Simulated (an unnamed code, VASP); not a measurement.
**NiTe (NiAs prototype) in two plane-wave programs**

Wanted: the spread between two codes on one cell, functional and k mesh. The cell is invented: As first built, before any earlier steps moved the atoms or strained the cell (in the runner's words): NiAs prototype, lattice guessed from radii. It may not be a known or stable phase. The two relaxations start from unlike cells of this crystal (the structure described is the unnamed code's start), so only their ends are compared.

Calculated with the unnamed code; plane waves, with VASP 6.6.1 beside it; PBE, DFT+U.

In doubt: warnings of the run leave room for a lower electronic state, so energies may not be the lowest and differences between runs may mislead.

## (1) Set-up

It takes space group P6_3/mmc (No. 194, hexagonal). Conventional cell: a = 3.955 Å, b = 3.955 Å, c = 6.130 Å, α = 90.00°, β = 90.00°, γ = 120.00°. Nearest to Ni lie 6 Te at 2.75 Å and 2 Ni at 3.07 Å. Nearest to Te lie 6 Ni at 2.75 Å. As first built, before any earlier steps moved the atoms or strained the cell (in the runner's words): NiAs prototype, lattice guessed from radii. Farther neighbours and most contacts between anions are not listed.

## (2) the unnamed code: relaxation of cell and atoms, PBE, DFT+U

The unnamed code runs on its default PAW (the set named soft_2) files.

The relaxed volume is the usual yardstick between codes: in a stiff, nearly cubic crystal its relative difference is about their pressure difference at one cell divided by the bulk modulus.

input.yaml

```yaml
crystal:
  lattice:
    - [3.954932407, 2.8868e-05, 0.0]
    - [-1.977491204, 3.425057501, 0.0]
    - [0.0, 0.0, 6.1301]
  atoms:
    - { symbol: Ni, position: [0.0, 0.0, 0.0], spin: 2.0 }
    - { symbol: Ni, position: [0.0, 0.0, 0.5], spin: 2.0 }
    - { symbol: Te, position: [0.333333333, 0.666666667, 0.25] }
    - { symbol: Te, position: [0.666666667, 0.333333333, 0.75] }
magnetization:
  spin_polarized: true
kpoints:
  mp_grid: { grid: [7, 7, 4] }
hamiltonian:
  xc: pbe
  hubbard:
    sites: [{ species: Ni, l: d, u_eff: 6.9 }]
    projectors: ortho-atomic
scf:
  occupations: { method: fermi_dirac, width: 0.05 }
output: {}
relax:
  cell: {}
  max_steps: 40
```

On the command line:

```sh
$ dft run input.yaml --threads 4 --pin off --max-ram 8192MiB --backend cpu --events-out ev --progress --plain --runs-dir out
```

Numbers of over 12 decimals in the logs are rounded to 6 here.

The log of the run:

```text
Engine: dft, aarch64-unknown-linux-gnu
Pseudopotentials: kind: paw
Pseudopotential: Ni, paw, valence charge 18, recommended cutoff 420 eV (normal), Ni.paw
Pseudopotential: Te, paw, valence charge 16, recommended cutoff 420 eV (normal), Te.paw
Functional definition: PBE
  parameter kappa = 0.804
  parameter beta = 0.066725
  exchange = pbe_x(kappa = kappa, mu = beta*pi^2/3)
  correlation = pbe_c(beta = beta)
Crystal: 4 atoms, lattice volume = 83.038 Å³
Basis set: ecut = 420 eV, 1641 PW (Γ), exchange–correlation on 54×54×90 points (8 copies of the dense FFT grid, shifted against one another)
Bands: 44, of which v1, the nominal top of the filled ones, is band 34 counted from 1 (33 counted from 0)
Symmetry: 24 space group operations
Space group: P63/mmc (ITA 194), of the structure as read, at distance tolerance 4.4e-5 Å
Magnetic group: BNS 194.263 (UNI 1493), of the structure as read, at distance tolerance 4.4e-5 Å
k-points: 24 of 196
Non-local potential: Ni, projectors of the file, l = 0: 3, l = 1: 2, l = 2: 3, l = 3: 1
Non-local potential: Te, projectors of the file, l = 0: 2, l = 1: 2, l = 2: 2, l = 3: 2
PAW form: soft (Blöchl's): semilocal exchange-correlation on the pseudo side does not see the compensation charge
PAW one-centre angular grid: Ni, 590 points (default); XC on 64 Gauss nodes
PAW one-centre angular grid: Te, 590 points (default); XC on 64 Gauss nodes
Initial density: superposition of atomic densities (chi_scale 0.1, normalization cell)
Starting moments: Σ|m| = 4 μB on 2 of 4 sites
Initial wavefunctions: pseudopotential atomic-orbital guess
Functional: x = pbe(κ = 0.804, μ = 0.219515), c = pbe(β = 0.066725)
SCF iter   1: F=—  HF=-25635.518219 eV  |F-HF|=—  |Δ(HF+E_count)|=         —  Δρ=2.28e-1 (↑2.55e-2 ↓2.28e-1)  dr2=3.41e1  dr2_m=1.10e1  M=0.577 μB ∫|m|=0.713 μB  β_m=0.30  ethr=3.10e-3  ⟨swp⟩=7.5  Hψ=8301  notcnv=0  defer=13
preconditioner: auto → Resta (q_TF=auto, 2.639 Å⁻¹)  ε∞=5.4  [insulator: Δε(μ)=0.125 eV  Ē_g=11.016 eV  σ=0.050 eV  W_gap=0.51  n_scr=22 (ndim 8)  ℏωp=23.1 eV  f_vac=0.000  D(μ)=1.71/eV (n_scr^D=8)  ε∞_Penn≈5.4]
spin=Collinear: Resta preconditioning applied to the charge; magnetization (m = ρ↑ − ρ↓) channel mixes plain (no charge-response kernel on spin).
SCF iter   2: F=—  HF=-25633.377757 eV  |F-HF|=—  |Δ(HF+E_count)|=    2.14e0  Δρ=6.69e-2 (↑6.69e-2 ↓3.15e-2)  dr2=1.04e0  dr2_m=1.45e0  M=1.677 μB ∫|m|=1.812 μB  β_m=0.30  ethr=3.10e-3  ⟨swp⟩=3.6  Hψ=4990  notcnv=0  defer=146
preconditioner: auto → Kerker (q_TF=auto, 2.639 Å⁻¹)  [metal: Δε(μ)=0.020 eV  Ē_g=9.664 eV  σ=0.050 eV  W_gap=0.10  n_scr=22 (ndim 8)  ℏωp=23.1 eV  f_vac=0.000  D(μ)=3.17/eV (n_scr^D=22)]
spin=Collinear: Kerker preconditioning applied to the charge; magnetization (m = ρ↑ − ρ↓) channel mixes plain (no charge-response kernel on spin).
SCF iter   3: F=—  HF=-25633.636115 eV  |F-HF|=—  |Δ(HF+E_count)|=   2.58e-1  Δρ=7.03e-2 (↑3.37e-2 ↓7.03e-2)  dr2=2.28e0  dr2_m=1.97e0  M=1.142 μB ∫|m|=1.253 μB  β_m=0.30  ethr=1.53e-3  ⟨swp⟩=2.3  Hψ=4397  notcnv=0  defer=140
SCF iter   4: F=—  HF=-25635.171632 eV  |F-HF|=—  |Δ(HF+E_count)|=    1.54e0  Δρ=9.52e-2 (↑5.86e-2 ↓9.52e-2)  dr2=1.68e1  dr2_m=4.21e-1  M=2.852 μB ∫|m|=2.876 μB  β_m=1.00  ethr=1.53e-3  ⟨swp⟩=3.1  Hψ=3844  notcnv=0  defer=138
SCF iter   5: F=—  HF=-25633.716188 eV  |F-HF|=—  |Δ(HF+E_count)|=    1.46e0  Δρ=3.44e-2 (↑3.44e-2 ↓1.98e-2)  dr2=1.90e-1  dr2_m=5.23e-1  M=2.056 μB ∫|m|=2.095 μB  β_m=0.30  ethr=1.53e-3  ⟨swp⟩=3.0  Hψ=3794  notcnv=0  defer=140
SCF iter   6: F=—  HF=-25633.950499 eV  |F-HF|=—  |Δ(HF+E_count)|=   2.34e-1  Δρ=2.39e-2 (↑2.09e-2 ↓2.39e-2)  dr2=2.26e-2  dr2_m=3.73e-1  M=1.951 μB ∫|m|=1.993 μB  β_m=0.30  ethr=2.79e-4  ⟨swp⟩=2.0  Hψ=2870  notcnv=0  defer=146
SCF iter   7: F=—  HF=-25634.080345 eV  |F-HF|=—  |Δ(HF+E_count)|=   1.30e-1  Δρ=2.47e-2 (↑1.17e-2 ↓2.47e-2)  dr2=1.19e-1  dr2_m=2.47e-1  M=1.880 μB ∫|m|=1.923 μB  β_m=0.30  ethr=3.33e-5  ⟨swp⟩=2.0  Hψ=3496  notcnv=0  defer=146
SCF iter   8: F=—  HF=-25634.139525 eV  |F-HF|=—  |Δ(HF+E_count)|=   5.92e-2  Δρ=1.74e-2 (↑7.84e-3 ↓1.74e-2)  dr2=6.63e-2  dr2_m=1.18e-1  M=1.891 μB ∫|m|=1.932 μB  β_m=1.00  ethr=3.33e-5  ⟨swp⟩=2.0  Hψ=2541  notcnv=0  defer=146
SCF iter   9: F=—  HF=-25634.165301 eV  |F-HF|=—  |Δ(HF+E_count)|=   2.58e-2  Δρ=2.77e-3 (↑2.77e-3 ↓7.09e-4)  dr2=7.98e-3  dr2_m=9.24e-4  M=1.918 μB ∫|m|=1.960 μB  β_m=1.00  ethr=3.33e-5  ⟨swp⟩=2.0  Hψ=4046  notcnv=0  defer=146
SCF iter  10: F=—  HF=-25634.186136 eV  |F-HF|=—  |Δ(HF+E_count)|=   2.08e-2  Δρ=1.69e-3 (↑1.69e-3 ↓7.35e-4)  dr2=9.51e-4  dr2_m=1.00e-3  M=1.956 μB ∫|m|=1.996 μB  β_m=1.00  ethr=1.17e-5  ⟨swp⟩=1.2  Hψ=2097  notcnv=0  defer=146
[...]
Mixer restart at iter 33: flushing history
SCF iter  34: F=—  HF=-25635.400957 eV  |F-HF|=—  |Δ(HF+E_count)|=         —  Δρ=4.00e-5 (↑9.09e-6 ↓4.00e-5)  dr2=6.34e-7  dr2_m=2.95e-7  M=1.601 μB ∫|m|=2.188 μB  β_m=0.57  ethr=1.17e-8  ⟨swp⟩=4.5  Hψ=26605  notcnv=0  defer=419
SCF iter  35: F=—  HF=-25635.400958 eV  |F-HF|=—  |Δ(HF+E_count)|=   1.30e-6  Δρ=2.34e-5 (↑5.79e-6 ↓2.34e-5)  dr2=2.78e-7  dr2_m=1.05e-7  M=1.601 μB ∫|m|=2.188 μB  β_m=0.78  ethr=9.32e-10  ⟨swp⟩=1.0  Hψ=10296  notcnv=0  defer=419
SCF iter  36: F=—  HF=-25635.400959 eV  |F-HF|=—  |Δ(HF+E_count)|=   1.03e-6  Δρ=1.41e-5 (↑6.58e-6 ↓1.41e-5)  dr2=1.48e-7  dr2_m=2.78e-8  M=1.601 μB ∫|m|=2.188 μB  β_m=0.89  ethr=4.09e-10  ⟨swp⟩=2.0  Hψ=13084  notcnv=0  defer=419
SCF iter  37: F=—  HF=-25635.400960 eV  |F-HF|=—  |Δ(HF+E_count)|=   3.85e-7  Δρ=1.71e-5 (↑1.20e-5 ↓1.71e-5)  dr2=3.51e-7  dr2_m=2.55e-8  M=1.601 μB ∫|m|=2.188 μB  β_m=0.95  ethr=1.47e-10  ⟨swp⟩=3.0  Hψ=22549  notcnv=0
SCF iter  38: F=—  HF=-25635.400961 eV  |F-HF|=—  |Δ(HF+E_count)|=   9.79e-7  Δρ=1.43e-5 (↑9.99e-6 ↓1.43e-5)  dr2=2.33e-7  dr2_m=1.72e-8  M=1.601 μB ∫|m|=2.188 μB  β_m=0.96  ethr=2.18e-10  ⟨swp⟩=2.3  Hψ=15131  notcnv=0  defer=419
SCF iter  39: F=—  HF=-25635.400961 eV  |F-HF|=—  |Δ(HF+E_count)|=   8.26e-7  Δρ=1.53e-5 (↑1.37e-5 ↓1.53e-5)  dr2=4.46e-7  dr2_m=1.02e-8  M=1.601 μB ∫|m|=2.188 μB  β_m=0.96  ethr=2.18e-10  ⟨swp⟩=2.3  Hψ=15065  notcnv=0  defer=419
SCF iter  40: F=—  HF=-25635.400962 eV  |F-HF|=—  |Δ(HF+E_count)|=   7.71e-7  Δρ=1.89e-5 (↑1.55e-5 ↓1.89e-5)  dr2=5.76e-7  dr2_m=6.99e-9  M=1.601 μB ∫|m|=2.188 μB  β_m=0.83  ethr=2.18e-10  ⟨swp⟩=2.5  Hψ=15423  notcnv=0  defer=419
SCF iter  41: F=—  HF=-25635.400963 eV  |F-HF|=—  |Δ(HF+E_count)|=   3.46e-7  Δρ=8.42e-6 (↑5.78e-6 ↓8.42e-6)  dr2=1.17e-7  dr2_m=3.39e-9  M=1.601 μB ∫|m|=2.188 μB  β_m=0.92  ethr=2.18e-10  ⟨swp⟩=2.4  Hψ=15110  notcnv=0  defer=419
SCF iter  42: F=-25635.400963 eV  HF=-25635.400963 eV  |F-HF|=3.16e-8  |Δ(HF+E_count)|=   2.01e-7  Δρ=5.28e-6 (↑3.93e-6 ↓5.28e-6)  dr2=4.68e-8  dr2_m=1.55e-9  M=1.601 μB ∫|m|=2.188 μB  ethr=1.47e-10  ⟨swp⟩=3.0  Hψ=22289  notcnv=0
SCF 2 converged in 42 iterations: F = -25635.400963 eV  dr2 = 4.68e-8
a single-point calculation of the run's input, under the relaxation's own `scf.mixing.negative_modes` where the relaxation goes by `scf.lower_state_search: light` itself or types `scf.max_iter`, was made at the relaxed geometry, from the density of the relaxation's final state, with one SCF from other starting moments behind it, in 47 SCF iterations in all. It converged -0.0 meV from the relaxation's final energy, wi [...]
SCF converged after 23 iterations
Magnetization: 1.6008 μB (34.8004 up, 33.1996 down)
Absolute magnetization: 2.1846 μB (∫|ρ↑−ρ↓|, with the PAW one-centre terms)
Spin contamination: 0.3207 ħ² per cell (⟨S²⟩ above its minimum at these occupations)
Per-site moments (μB) at R_I (Å): [(0.933458, 1.121598), (0.933455, 1.121598), (-0.085331, 1.142652), (-0.085331, 1.142652)]
Free energy (F): -25635.400963 eV
Harris-Foulkes:  -25635.400963 eV  (|F-HF|=3.27e-11)
Internal energy: -25635.386821 eV  (E = F + TS)
E sigma→0 (E₀):  -25635.393892 eV
Entropy (-TS):   -0.014141 eV (-3.535 meV/atom)
Fermi energy:    11.924127 eV
--- Per-component energies (eV) ---
  E_band       = -1245.588695
  E_kinetic    = 925.111489
  E_local      = -11073.899495  (includes V_loc(G=0)·N_el)
  E_nonlocal   = 678.841505
  E_hartree    = 5274.918368
  E_xc         = -413.572234
  E_vxc        = -420.767706  (∫ρ·V_xc dr)
  E_hubbard    = 2.148044  (on-site DFT+U / exact-exchange correction)
  E_vhub       = -56.693692  (the Hubbard potential's part of the band-sum identity)
  E_paw        = -12605.628405  (= ΣΔE_a)
  E_vpaw       = -1848.018034  (= ΣTr[D̂ρ^β])
  E_aug_tail   = 0.000614  (compensation charges beyond the density's cutoff)
  E_ewald      = -8423.306709
  E_smearing   = -0.014141  (= −TS)
  E_closure    = 0.000000  (closes the sum)
  Σ components = -25635.400963   (vs F -25635.400963, Δ=0.00e0)
--- Forces (eV/Å), atoms counted from 1 ---
  atom   1  Ni     0.00000000     0.00000000     0.00000000
  atom   2  Ni     0.00000000     0.00000000     0.00000000
  atom   3  Te    -0.00001284     0.00017982    -0.00004873
  atom   4  Te     0.00001284    -0.00017982     0.00004873
  max |Σ_I F_I| component: 0.00e0 eV/Å
--- Stress (GPa, compression-positive) ---
        0.014292      -0.000011       0.005041
       -0.000011       0.016332       0.000008
        0.005041       0.000008       0.001410
  P = ⅓ Tr σ = 0.0107 GPa (0.107 kbar)
--- Band table (eV; the first three rows and the last of 198) ---
  k-point 0 ↑: bands = [... 30 lower, 9.3352, 11.0306, 11.0968, 11.8126, 12.0467, 13.2355, 14.0249, 14.1146, ... 6 higher]
  k-point 1 ↑: bands = [... 30 lower, 9.2250, 11.2287, 11.2474, 11.7256, 11.8923, 12.0822, 14.6195, 14.9345, ... 6 higher]
  k-point 2 ↑: bands = [... 30 lower, 9.9109, 9.9109, 11.3908, 11.3908, 12.0670, 12.0670, 15.3152, 15.3152, ... 6 higher]
  k-point 98 ↓: bands = [... 30 lower, 9.6540, 10.7762, 11.0139, 11.7325, 14.7293, 15.2228, 15.6477, 16.0612, ... 6 higher]
--- Relaxed structure (14 steps of the walk, 13 accepted, 2 SCFs on fresh bases) ---
  F+E_penalty+E_count = -25635.40096282 eV   max|allowed force component| = 1.798e-4 eV/Å   (the final SCF, on the basis selected at the relaxed cell)
  cell:  # Å, volume = 84.8085 Å³
    - [4.265839, 3.1318437169344535e-5, 0.086039]
    - [-2.132946, 3.658773, -0.043020]
    - [0.133360, -5.088272285604819e-7, 5.436416]
  atoms:
    - { symbol: Ni, position: [0, 0, 0] }
    - { symbol: Ni, position: [3.469446951953614e-18, 0.0, 0.5] }
    - { symbol: Te, position: [0.330802, 0.661602, 0.250001] }
    - { symbol: Te, position: [0.669198, 0.338398, 0.749999] }
```

Elapsed: 12 min, on 4 threads of Arm Neoverse V1, shared host; peak memory 2.2 GiB.

(Continued in part 2 of 2.)

[Lines on the potential files, build, host, timing and source positions are cut from VASP's logs without a mark.]

[Logs are printed without paths, hosts, clocks, repeated set-up lines and the standing remarks that a program may print on its own settings, such as how far it seeks lower states.]

[Hosts, paths, dates, database ids (printed as entryN), source tags and the programs' standing remarks are cut or masked in the printed files.]

[VASP runs that did not converge can be left out without a line of their own.]
